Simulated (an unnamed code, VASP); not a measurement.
# Si13Ge22O70 (glassy 63GeO2-37SiO2 (mol %)): VASP beside the unnamed code, part 2 of 2

One calculation is typed for both programs; each brings its own data sets. How far apart do they land? Of the first pair: The structure shown is the start of the unnamed-code relaxation below; VASP solves that cell, so the two are compared at the walk's first step.

VASP 6.6.1 and the unnamed code.

So far. Step 3 (VASP: single point, PBE, start cell, pair 1): The run ends at a pressure of -3.96 GPa, with forces up to 0.41 eV/Å.

**4. Differences**

Known differences besides the potentials themselves: fixed occupations in the unnamed code, narrow Gaussian smearing in VASP; the cutoff is 420 eV in the unnamed code and 520 eV in VASP (PREC = Accurate, projectors in real space). Total energies have different zeros and are not compared.

Forces on 8 of the 105 atoms, those with the largest forces and the largest differences (eV/Å; atoms numbered as in POSCAR):

```tsv
atom	unnamed code x, y, z	VASP x, y, z
O43	0.000, 0.394, -0.148	-0.019, 0.370, -0.069
O47	-0.123, -0.072, -0.018	-0.066, -0.134, 0.001
O54	-0.157, 0.232, 0.254	-0.205, 0.229, 0.223
O58	-0.146, 0.399, -0.023	-0.132, 0.391, -0.021
O69	-0.222, -0.089, -0.334	-0.195, -0.131, -0.319
O86	0.170, -0.147, 0.332	0.100, -0.168, 0.292
O95	0.348, 0.142, -0.123	0.363, 0.096, -0.102
O103	-0.321, -0.135, 0.045	-0.338, -0.146, 0.049
```

The forces differ by 26 meV/Å r.m.s., which is 17.5 % of the r.m.s. force of 0.146 eV/Å (both taken over all components).

**5. The unnamed code: relaxation, PBE**

This run makes the geometry at which the two programs are then compared.

The structure compared here is the end of the unnamed-code relaxation.

This is the run of step 2 again, met here at its other cell.

**6. VASP: single point, PBE, relaxed atoms in a fixed cell, pair 2**

The same cell, functional and mesh now go to VASP, with its own data sets.

INCAR

```
SYSTEM = Si13Ge22O70
PREC = Accurate
ENCUT = 600
EDIFF = 1E-06
NELM = 120
ISMEAR = 0
SIGMA = 0.01
LREAL = Auto
ALGO = Normal
GGA = PE
NBANDS = 464
LORBIT = 11
LWAVE = .FALSE.
LCHARG = .FALSE.
ISIF = 2
LASPH = .TRUE.
GGA_COMPAT = .FALSE.
EFERMI = MIDGAP
NCORE = 2
```

POSCAR

```
Si13Ge22O70
1.0
   12.0363700000     -0.0337700000     -0.0916000000
   -0.0337700000     11.9264000000     -0.2279200000
   -0.0916000000     -0.2279200000     11.5455800000
Ge Si O
22 13 70
Direct
    0.5656800000      0.2927300000      0.4267500000
    0.0572400000      0.6256600000      0.2455600000
    0.7395800000      0.7753200000      0.7844400000
    0.6929600000      0.1355400000      0.2344300000
    0.7424800000      0.3923900000      0.6181600000
    0.1551300000      0.7843100000      0.6241100000
    0.9118500000      0.6142100000      0.6305300000
    0.0854700000      0.8479300000      0.8884000000
    0.8201300000      0.6705100000      0.3574900000
    0.2335400000      0.2136000000      0.7286900000
    0.4373400000      0.7519800000      0.9969200000
    0.6329300000      0.3767100000      0.8597500000
    0.2447300000      0.3809800000      0.9561000000
    0.8532100000      0.4140100000      0.0280900000
    0.8568900000      0.1541600000      0.6117200000
    0.4406900000      0.9294700000      0.3401300000
    0.0595900000      0.5873900000      0.9741400000
    0.3276900000      0.5856400000      0.6082400000
    0.0442200000      0.2189800000      0.0350500000
    0.1049500000      0.4396500000      0.6455300000
    0.5821700000      0.1395800000      0.9698600000
    0.1842900000      0.8481400000      0.3628400000
    0.9170500000      0.2063200000      0.3570700000
    0.3427400000      0.4450100000      0.3664300000
    0.4166300000      0.5235300000      0.1273100000
    0.1394500000      0.9914800000      0.1310600000
    0.5191100000      0.6077300000      0.7919400000
    0.6923800000      0.8787000000      0.2992000000
    0.6929500000      0.7725700000      0.0442100000
    0.6743000000      0.5457400000      0.1677700000
[... 69 atom lines left out ...]
    0.0504800000      0.0973700000      0.1208300000
    0.4215800000      0.6788600000      0.8623900000
    0.7259200000      0.0960300000      0.6311700000
    0.1191600000      0.6345700000      0.1085300000
    0.3635700000      0.4438900000      0.0212600000
    0.5697600000      0.8138500000      0.0046500000
```

KPOINTS

```
Automatic mesh
0
Gamma
1 1 1
0 0 0
```

Potentials, in the order of the species: Ge_d, Si and O (PBE family, release 64).

Launch:

```sh
> mpirun -np 8 vasp_gam
```

Numbers of over 12 decimals in the logs are rounded to 6 here.

The log of the run:

```text
[... set-up lines as in an earlier step ...]
 entering main loop
       N       E                     dE             d eps       ncg     rms          rms(c)
DAV:   1     0.262984276236E+05    0.26298E+05   -0.28433E+05  1264   0.410E+03
DAV:   2     0.597286857350E+04   -0.20326E+05   -0.19094E+05   952   0.127E+03
DAV:   3     0.541295244107E+02   -0.59187E+04   -0.55682E+04  1024   0.404E+02
DAV:   4    -0.781548670246E+03   -0.83568E+03   -0.81878E+03  1064   0.174E+02
[...]
DAV:  17    -0.723467457070E+03   -0.24925E-05   -0.14809E-04  1312   0.375E-02    0.122E-02
DAV:  18    -0.723467456871E+03    0.19914E-06   -0.29238E-05  1168   0.188E-02    0.861E-03
DAV:  19    -0.723467456208E+03    0.66336E-06   -0.40392E-06   840   0.160E-02
   1 F= -.72346746E+03 E0= -.72346746E+03  d E =0.000000E+00
```

Parts of OUTCAR (step 6):

```text
  FREE ENERGIE OF THE ION-ELECTRON SYSTEM (eV)
  ---------------------------------------------------
  free  energy   TOTEN  =      -723.4674562079 eV

  energy  without entropy=     -723.4674562079  energy(sigma->0) =     -723.46745621
```

The run ends at a pressure of -1.47 GPa, with forces up to 0.10 eV/Å.

**7. Differences**

What differs besides the data sets and the points named for the pairs above, as far as they apply: the cutoff is 420 eV in the unnamed code and 600 eV in VASP (PREC = Accurate, projectors in real space). Total energies have different zeros and are not compared.

Both answers:

```tsv
quantity	unnamed code	VASP	difference
pressure (GPa)	-1.14	-1.47	+0.33
gap on the k mesh (eV)	2.507	2.485	+0.022
```

Forces on 7 of the 105 atoms, those with the largest forces and the largest differences (eV/Å; atoms numbered as in POSCAR):

```tsv
atom	unnamed code x, y, z	VASP x, y, z
Si35	-0.006, -0.002, -0.003	-0.044, -0.071, -0.041
O47	-0.002, -0.003, 0.000	0.072, -0.065, 0.025
O56	-0.003, 0.001, -0.004	-0.075, 0.050, -0.044
O81	0.001, 0.001, -0.005	0.029, 0.056, -0.080
O86	-0.005, -0.001, -0.002	-0.084, -0.026, -0.042
O89	0.000, -0.002, 0.002	-0.004, 0.022, 0.098
O93	-0.003, 0.004, 0.008	0.013, 0.002, 0.094
```

The forces differ by 30 meV/Å r.m.s., where the r.m.s. force is 0.003 eV/Å in the unnamed code and 0.030 eV/Å in VASP: the atoms lie near their places of rest in the unnamed code, so a percentage would say little (all taken over all components). A gap on the mesh is an upper bound, since the band edges may lie between its points.

**8. Results**

| Quantity | Value |
| --- | --- |
| r.m.s. force difference (single point, PBE, start cell, pair 1) | 26 meV/Å |
| r.m.s. force difference (single point, PBE, relaxed atoms in a fixed cell, pair 2) | 30 meV/Å |

The r.m.s. force difference is 30 meV/Å (single point, PBE, relaxed atoms in a fixed cell, pair 2), beyond the 12 meV/Å picked in this series as the mark of a large difference. What causes the difference of the single point, PBE, start cell, pair 1 pair stays open here. What causes the difference of the single point, PBE, relaxed atoms in a fixed cell, pair 2 pair stays open here. Such differences can come from data sets, numerical settings and the points named under the comparisons, not from the functional's error against experiment.

[Lines on the potential files, build, host, timing and source positions are cut from VASP's logs without a mark.]

[Logs are printed without paths, hosts, clocks, repeated set-up lines and the standing remarks that a program may print on its own settings, such as how far it seeks lower states.]

[Hosts, paths, dates, database ids (printed as entryN), source tags and the programs' standing remarks are cut or masked in the printed files.]

[VASP runs that did not converge can be left out without a line of their own.]
